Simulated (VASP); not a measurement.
# CrGe2N4 monolayer in VASP, part 3 of 4

Wanted: how CrGe2N4 monolayer relaxes, and what it costs to take an electron out.

VASP 6.6.1; PBE with D3(BJ), spin-polarised from a ferromagnetic start (one magnetic atom a cell); plane waves and PAW (N, Ge, Cr).

So far. Step 2 (Surface relaxation): The run ended after 15 ionic steps, 0.603 eV below its first step, once forces and stress met EDIFFG = -0.02.

### 3. Potential and states of the slab (continued)

ELF of down spins in the ca plane at fractional y = 0.667, with atoms of N and Ge within 0.2 Å of it. It is the smooth field of the valence electrons, not physical close to the nuclei.

Values, 5 rows by 16 columns, each cell a mean:
```
0.00 0.00 0.00 0.00 0.00 0.00 0.30 0.63 0.51 0.11 0.16 0.10 0.16 0.11 0.50 0.64
0.00 0.00 0.00 0.00 0.00 0.01 0.21 0.54 0.58 0.30 0.50 0.19 0.49 0.30 0.57 0.55
0.00 0.00 0.00 0.00 0.00 0.00 0.05 0.33 0.55 0.72 0.70 0.39 0.70 0.72 0.55 0.35
0.00 0.00 0.00 0.00 0.00 0.00 0.04 0.31 0.49 0.78 0.59 0.42 0.59 0.78 0.50 0.32
0.00 0.00 0.00 0.00 0.00 0.01 0.21 0.47 0.61 0.47 0.69 0.27 0.69 0.47 0.61 0.47
```
Columns run along c (16.0 Å, from fractional 0.04 to 0.69 of the cell), rows up along a (3.0 Å). Atoms in or near the plane, at fractional coordinates: N at (0.45, 0.33), N at (0.55, 0.33), Ge at (0.38, 0.33), Ge at (0.62, 0.33).

The map of layer states is cut here 0.5 eV above the Fermi level, so it leaves out the states above that.

The vacuum level lies 5.96 eV above the highest filled level at the upper face; both faces agree, as the slab has next to no dipole.

The program found no field-free point at its default tolerance, but its printed level agrees with the flat part of the planar average.

### 4. The slab in a field, field -0.1

A field across the slab, with the atoms held, gives the electronic response: the dipole changes linearly with the field, and the energy has a linear term from the slab's own dipole and a quadratic one from its polarisability.

Input file INCAR:

```
SYSTEM = CrGe2N4
PREC = Normal
ENCUT = 520
EDIFF = 1E-06
NELM = 120
ISMEAR = -1
SIGMA = 0.05
LREAL = .FALSE.
ALGO = Fast
GGA = PE
IVDW = 12
NBANDS = 27
ISPIN = 2
MAGMOM = 0 0 0 0 0 0 3
LMAXMIX = 4
LORBIT = 11
LWAVE = .FALSE.
LCHARG = .FALSE.
KPAR = 2
IDIPOL = 3
LDIPOL = .TRUE.
DIPOL = 0.5 0.5 0.5
EFIELD = -0.1
LVHAR = .TRUE.
```

Input file POSCAR:

```
CrGe2N4
1.0
    2.9578816969      0.0000000000      0.0000000000
   -1.4789408485      2.5616006909      0.0000000000
    0.0000000000      0.0000000000     24.8555282501
N Ge Cr
4 2 1
Direct
    0.0000000000      0.0000000000      0.3506187778
    0.3333333333      0.6666666667      0.4549913073
    0.3333333333      0.6666666667      0.5450086927
    0.0000000000      0.0000000000      0.6493812222
    0.3333333333      0.6666666667      0.3786775377
    0.3333333333      0.6666666667      0.6213224623
    0.0000000000      0.0000000000      0.5000000000
```

Input file KPOINTS:

```
Automatic mesh
0
Gamma
12 12 1
0 0 0
```

The projector-augmented-wave data sets are N, Ge and Cr (PBE family, release 64).

Launch:

```bash
mpirun -np 2 vasp_std
```

Output:

```text
[... set-up lines as in an earlier step ...]
 entering main loop
       N       E                     dE             d eps       ncg     rms          rms(c)
DAV:   1     0.324312601697E+03    0.32431E+03   -0.13111E+04  2052   0.104E+03
DAV:   2    -0.217308577850E+00   -0.32453E+03   -0.29331E+03  2477   0.261E+02
DAV:   3    -0.602726740683E+02   -0.60055E+02   -0.58114E+02  2975   0.126E+02
DAV:   4    -0.635162038552E+02   -0.32435E+01   -0.31969E+01  2933   0.367E+01
DAV:   5    -0.636020879122E+02   -0.85884E-01   -0.85445E-01  2882   0.486E+00    0.305E+01
RMM:   6    -0.735723236036E+02   -0.99702E+01   -0.10019E+02  2848   0.873E+01    0.720E+01
RMM:   7    -0.536182570499E+02    0.19954E+02   -0.14923E+01  2462   0.355E+01    0.164E+01
RMM:   8    -0.520651536970E+02    0.15531E+01   -0.71202E+00  2542   0.175E+01    0.101E+01
RMM:   9    -0.511136008095E+02    0.95155E+00   -0.99742E-01  2560   0.727E+00    0.466E+00
RMM:  10    -0.507311693860E+02    0.38243E+00   -0.10316E+00  2621   0.543E+00    0.336E+00
RMM:  11    -0.505675041992E+02    0.16367E+00   -0.23920E-01  2699   0.259E+00    0.263E+00
RMM:  12    -0.506253309787E+02   -0.57827E-01   -0.10525E-01  2612   0.175E+00    0.206E+00
RMM:  13    -0.508201686810E+02   -0.19484E+00   -0.47309E-02  2658   0.114E+00    0.171E+00
RMM:  14    -0.512509245511E+02   -0.43076E+00   -0.21628E-01  2897   0.185E+00    0.809E-01
RMM:  15    -0.514117189337E+02   -0.16079E+00   -0.64368E-02  2692   0.118E+00    0.505E-01
RMM:  16    -0.515738046166E+02   -0.16209E+00   -0.85255E-02  2693   0.115E+00    0.282E-01
RMM:  17    -0.516611158192E+02   -0.87311E-01   -0.16017E-02  2601   0.599E-01    0.142E-01
RMM:  18    -0.517204413995E+02   -0.59326E-01   -0.86105E-03  2783   0.357E-01    0.906E-02
RMM:  19    -0.517370227514E+02   -0.16581E-01   -0.33904E-03  2719   0.210E-01    0.495E-02
RMM:  20    -0.517411017896E+02   -0.40790E-02   -0.96607E-04  2741   0.121E-01    0.399E-02
RMM:  21    -0.517447294509E+02   -0.36277E-02   -0.46238E-04  2683   0.800E-02    0.304E-02
RMM:  22    -0.517486929333E+02   -0.39635E-02   -0.17423E-04  2581   0.574E-02    0.179E-02
RMM:  23    -0.517512781133E+02   -0.25852E-02   -0.84098E-05  2600   0.429E-02    0.115E-02
RMM:  24    -0.517524043198E+02   -0.11262E-02   -0.30289E-05  2470   0.256E-02    0.774E-03
RMM:  25    -0.517531574870E+02   -0.75317E-03   -0.13955E-05  2160   0.164E-02    0.515E-03
RMM:  26    -0.517535381463E+02   -0.38066E-03   -0.72389E-06  2046   0.106E-02    0.322E-03
RMM:  27    -0.517537090891E+02   -0.17094E-03   -0.28981E-06  1900   0.755E-03    0.214E-03
RMM:  28    -0.517538221200E+02   -0.11303E-03   -0.16340E-06  1836   0.604E-03    0.159E-03
RMM:  29    -0.517538756874E+02   -0.53567E-04   -0.75435E-07  1690   0.436E-03    0.116E-03
RMM:  30    -0.517538994445E+02   -0.23757E-04   -0.23921E-07  1408   0.330E-03    0.103E-03
RMM:  31    -0.517539335347E+02   -0.34090E-04   -0.39384E-07  1572   0.287E-03    0.102E-03
RMM:  32    -0.517539378847E+02   -0.43500E-05   -0.10316E-07  1276   0.237E-03    0.912E-04
RMM:  33    -0.517539398591E+02   -0.19744E-05   -0.70025E-08  1038   0.144E-03    0.896E-04
RMM:  34    -0.517539406338E+02   -0.77468E-06   -0.32060E-08   923   0.142E-03
   1 F= -.53233902E+02 E0= -.53232388E+02  d E =-.302689E-02  mag=     0.0000
```

Wall time 53 s (2 MPI ranks of Intel Xeon 6975P-C (Granite Rapids), shared host); peak memory 0.64 GiB; 1.7 min of CPU time.

OUTCAR, selected parts (step 4):

```text
The static configuration has the point symmetry D_3h.

 Found     19 irreducible k-points:

   NELECT =      34.0000    total number of electrons

 dipolmoment           0.000000      0.000000     -0.035030 electrons x Angstroem

 E-fermi :  -1.1340

 spin component 1
 k-point     1 :       0.0000    0.0000    0.0000
  band No.  band energies     occupation
    ...
     13      -3.6767      1.00000
     14      -3.3307      1.00000
     15      -3.3306      1.00000
     16      -2.6912      1.00000
     17      -1.2512      0.91249
     18       0.6278      0.00000
     19       0.6279      0.00000
     20       0.9193      0.00000
     21       0.9194      0.00000
     22       1.0901      0.00000
    ...

 k-point     2 :       0.0833    0.0000    0.0000
  band No.  band energies     occupation
    ...
     13      -3.8168      1.00000
     14      -3.5437      1.00000
     15      -3.4367      1.00000
     16      -2.5596      1.00000
     17      -1.2532      0.91566
     18       0.4433      0.00000
     19       0.5867      0.00000
     20       0.7397      0.00000
     21       0.8306      0.00000
     22       1.6346      0.00000
    ...

 k-point     3 :       0.1667   -0.0000    0.0000
  band No.  band energies     occupation
    ...
     13      -4.1201      1.00000
     14      -3.8426      1.00000
     15      -3.7068      1.00000
     16      -2.6014      1.00000
     17      -1.4934      0.99925
     18       0.2848      0.00000
     19       0.3320      0.00000
     20       0.5870      0.00000
     21       1.0111      0.00000
     22       2.3105      0.00000
    ...

 k-point     4 :       0.2500    0.0000    0.0000
  band No.  band energies     occupation
    ...
     13      -4.1817      1.00000
     14      -4.1382      1.00000
     15      -4.0351      1.00000
     16      -2.8710      1.00000
     17      -1.8709      1.00000
     18       0.1434      0.00000
     19       0.2503      0.00000
     20       0.3872      0.00000
     21       1.3206      0.00000
     22       2.6237      0.00000
    ...

 Edisp (eV)   -1.47996

  Total       0.02140     0.02140    -0.18203    -0.00000    -0.00000     0.00000
  in kB       0.18203     0.18203    -1.54857    -0.00000    -0.00000     0.00000
  external pressure =       -0.39 kB  Pullay stress =        0.00 kB

 POSITION                                       TOTAL-FORCE (eV/Angst)
 -----------------------------------------------------------------------------------
      0.00000      0.00000      8.71481         0.000000      0.000000     -0.025132
     -0.00000      1.70773     11.30905        -0.000000      0.000000     -0.014125
     -0.00000      1.70773     13.54648         0.000000     -0.000000     -0.017060
      0.00000      0.00000     16.14071        -0.000000      0.000000     -0.030240
     -0.00000      1.70773      9.41223         0.000000      0.000000      0.062434
     -0.00000      1.70773     15.44330        -0.000000     -0.000000      0.029360
      0.00000      0.00000     12.42776         0.000000      0.000000     -0.005236
 -----------------------------------------------------------------------------------
    total drift:                               -0.000002      0.000001     -0.000099

  FREE ENERGIE OF THE ION-ELECTRON SYSTEM (eV)
  ---------------------------------------------------
  free  energy   TOTEN  =       -53.2339016947 eV

  energy  without entropy=      -53.2308748047  energy(sigma->0) =      -53.23238825

 vacuum level on the upper side and lower side of the slab         5.514         3.936

 total charge
# of ion       s       p       d       tot
------------------------------------------
    1        1.263   2.513   0.000   3.777
    2        1.259   2.408   0.000   3.667
    3        1.259   2.408   0.000   3.667
    4        1.264   2.511   0.000   3.775
    5        1.030   1.371   0.325   2.727
    6        1.030   1.371   0.325   2.726
    7        0.434   0.737   4.354   5.524
--------------------------------------------------
tot          7.539  13.319   5.004  25.862

 magnetization (x)
# of ion       s       p       d       tot
------------------------------------------
    1        0.000  -0.000   0.000  -0.000
    2        0.000  -0.000   0.000  -0.000
    3        0.000  -0.000   0.000  -0.000
    4        0.000  -0.000   0.000  -0.000
    5        0.000   0.000  -0.000   0.000
    6        0.000   0.000  -0.000   0.000
    7        0.000   0.000   0.000   0.000
--------------------------------------------------
tot          0.000  -0.000   0.000  -0.000

[... 8 parts as in an earlier step ...]

[... 6 further parts left out ...]
```

Numbers from this step:

```yaml
electronic_cycles: 34
free_energy_toten: -53.2339 eV
energy_at_zero_smearing: -53.2324 eV
dipole_moment: 0, 0, -0.03503 e·Å
gap_on_the_k_mesh: 0.1832 eV
least_direct_gap_on_the_k_mesh: 0.9174 eV
```

Zero at the Fermi level. The planar average of the electrostatic potential by height:

```
height (Å)  planar average of the electrostatic potential (eV)
         0                                                5.86
         1                                                5.14
         2                                                5.23
         3                                                5.33
         4                                                5.43
         5                                                5.53
         6                                                5.63
         7                                                5.63
         8                                                2.80
         9                                               -16.4
        10                                               -7.81
        11                                               -3.94
        12                                               -7.42
        13                                               -6.80
        14                                               -1.59
        15                                               -9.92
        16                                               -15.7
        17                                                4.04
        18                                                5.94
        19                                                6.10
        20                                                6.20
        21                                                6.30
        22                                                6.40
        23                                                6.50
        24                                                6.60
```

Force by atom:

```
atom  x (eV/Å)  y (eV/Å)  z (eV/Å)    size
  N1    0.0000    0.0000   -0.0251  0.0251
  N2    0.0000    0.0000   -0.0141  0.0141
  N3    0.0000    0.0000   -0.0171  0.0171
  N4    0.0000    0.0000   -0.0302  0.0302
 Ge5    0.0000    0.0000    0.0624  0.0624
 Ge6    0.0000    0.0000    0.0294  0.0294
 Cr7    0.0000    0.0000   -0.0052  0.0052
```

VASP counts the dipole in electrons times Å, so a positive number points the physical dipole along −c. A positive EFIELD is likewise a physical field along −c.

Energy at zero smearing: -53.23239 eV.

(Part 3 of 4 ends here.)

[Lines on the potential files, build, host, timing and source positions are cut from VASP's logs without a mark.]

[Logs are printed without paths, hosts, clocks, repeated set-up lines and the standing remarks that a program may print on its own settings, such as how far it seeks lower states.]

[Hosts, paths, dates, database ids (printed as entryN), source tags and the programs' standing remarks are cut or masked in the printed files.]

[In band tables of VASP the shares of atoms and orbitals are scaled to a sum of 1 inside the atoms' spheres.]

[Runs that stopped without an error message from VASP are left out.]
